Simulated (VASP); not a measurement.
# LuBrO (P1) in VASP: notebook

LuBrO is run at these levels: PBE; tasks: single point.

Program: VASP 6.6.1. These are calculated values, not measurements. Logs are shortened: lines on timing, memory, paths and dates and some standing lists are left out, and cuts for length are marked.

### Step 1. The cell of the first run

The typed cell holds 6 atoms: a = 3.711 Å, b = 3.761 Å, c = 8.125 Å, α = 90.89°, β = 89.02°, γ = 90.01°.

### Step 2. Single point, PBE

The input, INCAR:

```
PREC = Accurate
ENCUT = 520
EDIFF = 1E-6
ISMEAR = -1
SIGMA = 0.1
LREAL = False
LASPH = True
NELM = 120
ALGO = Normal
ISIF = 2
LWAVE = False
LCHARG = False
GGA = PE
NBANDS = 47
GGA_COMPAT = False
```

The input, KPOINTS:

```
regular mesh
0
Gamma
  4 4 2
```

The input, POSCAR:

```
LuBrO
1.0
    3.7105970000     -0.0001220000      0.0315870000
   -0.0001220000      3.7610300000     -0.0289340000
    0.0700950000     -0.0642060000      8.1247690000
Lu Br O
2 2 2
Direct
    0.7303039553      0.7640842047      0.3871681646
    0.2766782600      0.2010676277      0.6502604880
    0.2014304875      0.2824507307      0.1638647012
    0.6762981900      0.7577077063      0.8404651608
    0.7464849993      0.2661171861      0.5049784939
    0.2285148661      0.7675530146      0.4978823742
```

Potentials or basis: VASP PAW PBE potentials, release 64 (Lu, Br, O).

Run with:

```console
> cat potpaw_PBE.64/Lu/POTCAR potpaw_PBE.64/Br/POTCAR potpaw_PBE.64/O/POTCAR > POTCAR
> mpirun -np 1 vasp_std > vasp.out
```

OUTCAR:

```text
PREC = Accurate
   ENCUT = 520
   EDIFF = 1E-6
   ISMEAR = -1
   LREAL = False
   LASPH = True
   NELM = 120
   ISIF = 2
   GGA = PE

 ion  position               nearest neighbor table
   1  0.730  0.764  0.387-   6 2.05   6 2.07   5 2.10   5 2.12   3 3.07   2 3.14   3 3.19   3 3.23
                             2 3.38   2 3.45   2 3.67
   2  0.277  0.201  0.650-   6 2.04   5 2.10   5 2.33   6 2.49   4 2.74   4 2.99   1 3.14   4 3.18
                             1 3.38   1 3.45   1 3.67
   3  0.201  0.282  0.164-   1 3.07   1 3.19   1 3.23
   4  0.676  0.758  0.840-   2 2.74   2 2.99   2 3.18
   5  0.746  0.266  0.505-   1 2.10   2 2.10   1 2.12   2 2.33
   6  0.229  0.768  0.498-   2 2.04   1 2.05   1 2.07   2 2.49

  LATTYP: Found a triclinic cell.
 ALAT       =     8.9902120825
 B/A-ratio  =     0.4127523811
 C/A-ratio  =     0.4183595739
 COS(alpha) =     0.0001307968
 COS(beta)  =     0.0141481178
 COS(gamma) =     0.4282420436

  Lattice vectors:

 A1 = (  -3.7806920000,   0.0643280000,  -8.1563560000)
 A2 = (  -3.7105970000,   0.0001220000,  -0.0315870000)
 A3 = (  -0.0001220000,   3.7610300000,  -0.0289340000)

Analysis of symmetry for initial positions (statically):
=====================================================================
 Subroutine PRICEL returns:
 Original cell was already a primitive cell.

 Routine SETGRP: Setting up the symmetry group for a
 triclinic supercell.

 Subroutine GETGRP returns: Found  1 space group operations
 (whereof  1 operations were pure point group operations)
 out of a pool of  2 trial point group operations.

The static configuration has the point symmetry C_1 .

Analysis of symmetry for dynamics (positions and initial velocities):
=====================================================================
 Subroutine PRICEL returns:
 Original cell was already a primitive cell.

 Routine SETGRP: Setting up the symmetry group for a
 triclinic supercell.

 Subroutine GETGRP returns: Found  1 space group operations
 (whereof  1 operations were pure point group operations)
 out of a pool of  2 trial point group operations.

The dynamic configuration has the point symmetry C_1 .

 Subroutine INISYM returns: Found  1 space group operations
 (whereof  1 operations are pure point group operations),
 and found     1 'primitive' translations

----------------------------------------------------------------------------------------

                                     Primitive cell

  volume of cell :     113.3713

  direct lattice vectors                    reciprocal lattice vectors
     3.710597000 -0.000122000  0.031587000     0.269518206 -0.000009146 -0.002325293
    -0.000122000  3.761030000 -0.028934000    -0.000009146  0.265900777  0.002101360
     0.070095000 -0.064206000  8.124769000    -0.001047850  0.000946964  0.123096946

  length of vectors
     3.710731444  3.761141296  8.125325041     0.269528237  0.265909080  0.123105048

  position of ions in fractional coordinates (direct lattice)
     0.730303955  0.764084205  0.387168165
     0.276678260  0.201067628  0.650260488
     0.201430487  0.282450731  0.163864701
     0.676298190  0.757707706  0.840465161
     0.746484999  0.266117186  0.504978494
     0.228514866  0.767553015  0.497882374

  ion indices of the primitive-cell ions
   primitive index   ion index
                 1           1
                 2           2
                 3           3
                 4           4
                 5           5
                 6           6

----------------------------------------------------------------------------------------

 KPOINTS: regular mesh

Automatic generation of k-mesh.
 Grid dimensions read from file:
 generate k-points for:    4    4    2

 Generating k-lattice:

  Cartesian coordinates                     Fractional coordinates (reciprocal lattice)
     0.067379552 -0.000002287 -0.000581323     0.250000000  0.000000000 -0.000000000
    -0.000002286  0.066475194  0.000525340     0.000000000  0.250000000  0.000000000
    -0.000523925  0.000473482  0.061548473     0.000000000  0.000000000  0.500000000

  Length of vectors
     0.067382059  0.066477270  0.061552524

  Shift w.r.t. Gamma in fractional coordinates (k-lattice)
     0.000000000  0.000000000  0.000000000

 Subroutine IBZKPT returns following result:
 ===========================================

 Found     20 irreducible k-points:

 Following reciprocal coordinates:
            Coordinates               Weight
  0.000000  0.000000  0.000000      1.000000
  0.250000  0.000000 -0.000000      2.000000
  0.500000  0.000000 -0.000000      1.000000
  0.000000  0.250000  0.000000      2.000000
  0.250000  0.250000  0.000000      2.000000
  0.500000  0.250000  0.000000      2.000000
[... 12 lines left out ...]
  0.250000  0.500000  0.500000      2.000000
  0.500000  0.500000  0.500000      1.000000
   k-points           NKPTS =     20   k-points in BZ     NKDIM =     20   number of bands    NBANDS=     47
   number of dos      NEDOS =    301   number of ions     NIONS =      6
   total plane-waves  NPLWV =  47040
   dimension x,y,z NGX =    28 NGY =   28 NGZ =   60
   dimension x,y,z NGXF=    56 NGYF=   56 NGZF=  120
   ions per type =               2   2   2
   NGX,Y,Z   is equivalent  to a cutoff of  12.54, 12.38, 12.28 a.u.
   NGXF,Y,Z  is equivalent  to a cutoff of  25.09, 24.75, 24.55 a.u.
 SYSTEM =  unknown system
   PREC   = accura    normal or accurate (medium, high low for compatibility)
   ISTART =      0    job   : 0-new  1-cont  2-samecut
   ICHARG =      2    charge: 1-file 2-atom 10-const
   ISPIN  =      1    spin polarized calculation?
   LNONCOLLINEAR =      F non collinear calculations
   LSORBIT =      F    spin-orbit coupling
   LASPH  =      T    aspherical Exc in radial PAW
   ENCUT  =  520.0 eV  38.22 Ry    6.18 a.u.   6.90  6.99 15.11*2*pi/ulx,y,z
   NELM   =    120;   NELMIN=  2; NELMDL= -5     # of ELM steps
   EDIFF  = 0.1E-05   stopping-criterion for ELM
   LREAL  =      F    real-space projection
   EDIFFG = 0.1E-04   stopping-criterion for IOM
   NSW    =      0    number of steps for IOM
   IBRION =     -1    ionic relax: 0-MD 1-quasi-New 2-CG
   NFREE  =      0    steps in history (QN), initial steepest desc. (CG)
   ISIF   =      2    stress and relaxation
   ISYM   =      2    0-nonsym 1-usesym 2-fastsym
   POTIM  = 0.5000    time-step for ionic-motion
   TEBEG  =    0.0;   TEEND  =   0.0 temperature during run
   PSTRESS=    0.0 pullay stress
   NELECT =      76.0000    total number of electrons
   NUPDOWN=      -1.0000    fix difference up-down
   EMIN   =  10.00;   EMAX   =-10.00  energy-range for DOS
   EFERMI =   0.00;   METHOD = LEGACY
   ISMEAR =    -1;   SIGMA  =   0.10  broadening in eV -4-tet -1-fermi 0-gaus
   EFERMI_NEDOS =   21; number of points for ismear=-14 and -15
   IALGO  =     38    algorithm
   IMIX   =      4    mixing-type and parameters
     AMIX     =   0.40;   BMIX     =  1.00
     AMIX_MAG =   1.60;   BMIX_MAG =  1.00
  volume/ion in A,a.u.               =      18.90       127.51
  Fermi-wavevector in a.u.,A,eV,Ry     =   1.432776  2.707554 27.930675  2.052847
  Thomas-Fermi vector in A             =   2.552366
   LORBIT       =      0    0 simple, 1 ext, 2 COOP (PROOUT), +10 PAW based schemes
   GGA     = PE    functional components
   LHFCALC =     F    Hartree Fock is set to
   AEXX    =    0.0000 exact exchange contribution
   IVDW    =     0    specifies the selected vdW correction
   LEPSILON=     F    determine dielectric tensor
   LRPA    =     F    only Hartree local field effects (RPA)
 non-spin polarized calculation
  energy-cutoff  :      520.00
  volume of cell :      113.37
 maximum number of plane-waves:      3073
   NGX = 13   NGY = 13   NGZ = 31

 number of electron      75.9999998 magnetization

 Free energy of the ion-electron system (eV)
  ---------------------------------------------------
  ext. energy  EPLUGINS =         0.00000000
  ---------------------------------------------------
  free energy    TOTEN  =       -38.16869622 eV

  energy without entropy =      -38.16869622  energy(sigma->0) =      -38.16869622

 E-fermi :   3.6804     XC(G=0): -10.3239

 val. band max:        1.6602147573   @ k =   0.0000   0.5000   0.5000
 cond. band min:       5.5300060159   @ k =   0.0000   0.0000   0.0000
 fundamental gap:      3.8697912586
 Fermi energy:         3.6803698088

 k-point     1 :       0.0000    0.0000    0.0000
  band No.  band energies     occupation
      1     -52.8247      2.00000
      2     -52.0298      2.00000
      3     -23.9824      2.00000
      4     -23.5974      2.00000
      5     -23.5413      2.00000
      6     -23.0355      2.00000
[... 39 lines left out ...]
     46       9.5382      0.00000
     47      10.0134      0.00000

 k-point     2 :       0.2500    0.0000   -0.0000
  band No.  band energies     occupation
      1     -52.8222      2.00000
      2     -52.0269      2.00000
      3     -23.9937      2.00000
      4     -23.7224      2.00000
      5     -23.5698      2.00000
      6     -23.0375      2.00000
[... 39 lines left out ...]
     46       9.1736      0.00000
     47       9.5802      0.00000

 k-point     3 :       0.5000    0.0000   -0.0000
  band No.  band energies     occupation
      1     -52.8196      2.00000
      2     -52.0241      2.00000
      3     -24.0115      2.00000
      4     -23.8901      2.00000
      5     -23.5551      2.00000
      6     -23.1429      2.00000
[... 39 lines left out ...]
     46       9.3233      0.00000
     47       9.5450      0.00000

 k-point     4 :       0.0000    0.2500    0.0000
  band No.  band energies     occupation
      1     -52.8227      2.00000
      2     -52.0276      2.00000
      3     -23.9947      2.00000
      4     -23.7203      2.00000
      5     -23.5272      2.00000
      6     -23.0209      2.00000
[... 739 lines left out ...]
     46       9.3434      0.00000
     47       9.4954      0.00000

 k-point    19 :       0.2500    0.5000    0.5000
  band No.  band energies     occupation
      1     -52.8182      2.00000
      2     -52.0224      2.00000
      3     -24.0390      2.00000
      4     -23.8567      2.00000
      5     -23.6141      2.00000
      6     -23.0597      2.00000
[... 39 lines left out ...]
     46       9.0584      0.00000
     47       9.3536      0.00000

 k-point    20 :       0.5000    0.5000    0.5000
  band No.  band energies     occupation
      1     -52.8158      2.00000
      2     -52.0193      2.00000
      3     -24.0683      2.00000
      4     -23.9497      2.00000
      5     -23.6331      2.00000
      6     -23.1250      2.00000
[... 39 lines left out ...]
     46       8.6901      0.00000
     47       9.9573      0.00000

------------------------ aborting loop because EDIFF is reached ----------------------------------------

  FORCE on cell =-STRESS in cart. coord.  units (eV):
  Direction    XX          YY          ZZ          XY          YZ          ZX
  --------------------------------------------------------------------------------------
  -------------------------------------------------------------------------------------
  Total        8.5174965      7.0336704      6.0240740     -0.5941942      2.6547972     -1.4816841
  in kB      120.3702705     99.4006650     85.1329286     -8.3972223     37.5179094    -20.9393356
  external PRESSURE =     101.6346214 kB  Pullay stress =       0.0000000 kB

 VOLUME and BASIS-vectors are now :
 -----------------------------------------------------------------------------
  energy-cutoff  :      520.00
  volume of cell :      113.37
      direct lattice vectors                 reciprocal lattice vectors
     3.710597000 -0.000122000  0.031587000     0.269518206 -0.000009146 -0.002325293
    -0.000122000  3.761030000 -0.028934000    -0.000009146  0.265900777  0.002101360
     0.070095000 -0.064206000  8.124769000    -0.001047850  0.000946964  0.123096946

 POSITION                                       TOTAL-FORCE (eV/Angst)
 -----------------------------------------------------------------------------------
      2.73691      2.84880      3.14661         0.547688     -0.521896     -3.667147
      1.07220      0.71444      5.28614        -1.480181      2.109012      0.202764
      0.75888      1.05176      1.32955         0.030421     -0.062948      0.168382
      2.56829      2.79572      6.82802         0.465846     -0.156752      0.346580
      2.80527      0.96836      4.11871         0.109436     -0.257660      1.394012
      0.88273      2.85479      4.03019         0.326790     -1.109756      1.555409
 -----------------------------------------------------------------------------------
    total drift:                               -0.000633     -0.000695     -0.000670

  FREE ENERGIE OF THE ION-ELECTRON SYSTEM (eV)
  ---------------------------------------------------
  free  energy   TOTEN  =       -38.1686962186 eV

  energy  without entropy=      -38.1686962157  energy(sigma->0) =      -38.16869622
```

Run time: 3.6 min. Hardware: 1 thread of Intel Xeon 8481C, shared host; peak memory 0.27 GiB.

What came out:

- Free energy: -38.1687 eV
- Pressure: 10.2 GPa
- Largest force: 3.744 eV/Å
- Band gap on the k mesh: 3.87 eV (least direct gap 3.95 eV)

Forces in eV/Å, atoms in the order of the input:
```
Lu   0.548 -0.522 -3.667
Lu  -1.480  2.109  0.203
Br   0.030 -0.063  0.168
Br   0.466 -0.157  0.347
O    0.109 -0.258  1.394
O    0.327 -1.110  1.555
```

Stress tensor (GPa, compression positive):
```
12.04 -0.84 -2.09
-0.84  9.94  3.75
-2.09  3.75  8.51
```

Levels at points of the mesh, in eV from the valence-band top:
| k point | band 35 | band 36 | band 37 | band 38 | band 39 | band 40 | band 41 | band 42 |
| --- | --- | --- | --- | --- | --- | --- | --- | --- |
| (0.00, 0.00, 0.00) | -0.99 | -0.27 | -0.17 | -0.08 | 3.87 | 4.19 | 4.74 | 5.34 |
| (0.50, 0.00, 0.00) | -1.36 | -1.20 | -0.91 | -0.08 | 4.51 | 5.46 | 5.60 | 5.74 |
| (0.00, 0.50, 0.00) | -1.28 | -1.10 | -0.98 | -0.01 | 4.56 | 5.45 | 5.81 | 5.88 |
| (0.50, 0.50, 0.00) | -1.22 | -1.18 | -0.84 | -0.72 | 4.39 | 4.45 | 5.49 | 5.99 |
| (0.00, 0.00, 0.50) | -0.92 | -0.82 | -0.29 | -0.19 | 4.15 | 4.73 | 4.84 | 5.33 |
| (0.50, 0.00, 0.50) | -1.40 | -0.97 | -0.60 | -0.07 | 4.54 | 5.14 | 5.56 | 5.89 |
| (0.00, 0.50, 0.50) | -1.34 | -1.00 | -0.65 | 0.00 | 4.61 | 5.25 | 5.76 | 5.91 |
| (0.50, 0.50, 0.50) | -1.28 | -1.21 | -0.84 | -0.68 | 4.29 | 4.93 | 5.20 | 6.06 |

Caveat: the k points lie up to 0.42 Å⁻¹ apart; spin-orbit coupling is left out, which moves the levels of the heavy elements; forces of over 1 eV/Å act on the atoms, so gaps and moduli don't describe the material at rest. A k mesh can miss the band edges.

### Step 3. Single point, PBE

The input, INCAR:

```
SYSTEM = LuBrO
PREC     = Accurate       ! precision mode
ENCUT    = 520            ! plane-wave cutoff, eV
EDIFF    = 1E-6           ! SCF threshold, eV
ISMEAR   = -1             ! smearing method
SIGMA    = 0.1            ! smearing width, eV
LREAL    = .False.        ! projectors in reciprocal space
LASPH    = .True.         ! aspherical terms in the spheres
NELM     = 120            ! most SCF steps
ALGO     = Normal         ! electronic algorithm
ISIF     = 2              ! what is computed and relaxed
LWAVE    = .False.        ! write WAVECAR
LCHARG   = .False.        ! write CHGCAR
GGA      = PE             ! functional
NBANDS   = 47             ! bands
GGA_COMPAT= .False.
```

The input, KPOINTS:

```
Automatic mesh
0
Gamma
  4 4 2
  0 0 0
```

The input, POSCAR:

```
LuBrO
1.0
    3.7105970000     -0.0001220000      0.0315870000
   -0.0001220000      3.7610300000     -0.0289340000
    0.0700950000     -0.0642060000      8.1247690000
Lu Br O
2 2 2
Direct
    0.7298371343      0.7621838943      0.3754548176
    0.2839827011      0.1929345101      0.6526311339
    0.2081150499      0.2888477842      0.1749648257
    0.6463721806      0.7707474819      0.8418768398
    0.7249204901      0.2938282840      0.5217355181
    0.2913785859      0.7524962007      0.5208117240
```

Potentials or basis: VASP PAW PBE potentials, release 64 (Lu, Br, O).

Run with:

```console
> cat potpaw_PBE.64/Lu/POTCAR potpaw_PBE.64/Br/POTCAR potpaw_PBE.64/O/POTCAR > POTCAR
> mpirun -np 1 vasp_std > vasp.out
```

It took 3.1 min on 1 thread of Intel Xeon 8481C, shared host; peak memory 0.27 GiB.

It converged, with:

```yaml
Free_energy: -37.5721 eV
Pressure: 11.6 GPa
Largest_force: 4.589 eV/Å
Band_gap_on_the_k_mesh: 3.98 eV
```

Forces in eV/Å, atoms in the order of the input:
```
Lu   1.856  0.232 -0.621
Lu  -2.882  3.182  1.622
Br   0.095 -0.129  0.093
Br   1.020 -0.470  1.482
O    3.264 -1.627 -1.409
O   -3.353 -1.190 -1.166
```

Stress tensor (GPa, compression positive):
```
12.49 -1.69 -4.93
-1.69 10.82  3.15
-4.93  3.15 11.40
```

Levels at points of the mesh, in eV from the valence-band top:
```csv
k point,band 34,band 35,band 36,band 37,band 38,band 39,band 40,band 41,band 42,band 43
"(0.00, 0.00, 0.00)",-1.18,-0.94,-0.39,-0.21,0.00,3.98,4.41,5.03,5.84,6.39
"(0.50, 0.00, 0.00)",-1.41,-1.04,-0.94,-0.74,-0.44,5.08,5.44,5.49,6.35,6.46
"(0.00, 0.50, 0.00)",-1.30,-1.10,-0.99,-0.75,-0.50,5.18,5.26,5.62,6.36,6.49
"(0.50, 0.50, 0.00)",-1.39,-1.09,-0.87,-0.58,-0.29,4.53,4.94,5.73,6.32,6.47
"(0.00, 0.00, 0.50)",-1.12,-0.88,-0.65,-0.55,-0.23,4.27,4.80,5.21,5.81,6.41
"(0.50, 0.00, 0.50)",-1.28,-1.01,-0.91,-0.75,-0.38,5.09,5.31,5.74,6.27,6.65
"(0.00, 0.50, 0.50)",-1.30,-0.88,-0.80,-0.74,-0.49,5.20,5.32,5.68,6.03,6.49
"(0.50, 0.50, 0.50)",-1.30,-1.09,-0.80,-0.59,-0.30,4.53,4.73,5.83,5.99,6.51
```

Caveat: the k points lie up to 0.42 Å⁻¹ apart; spin-orbit coupling is left out, which moves the levels of the heavy elements; forces of over 1 eV/Å act on the atoms, so gaps and moduli don't describe the material at rest. A k mesh can miss the band edges.

(Part 1 of 2 ends here.)
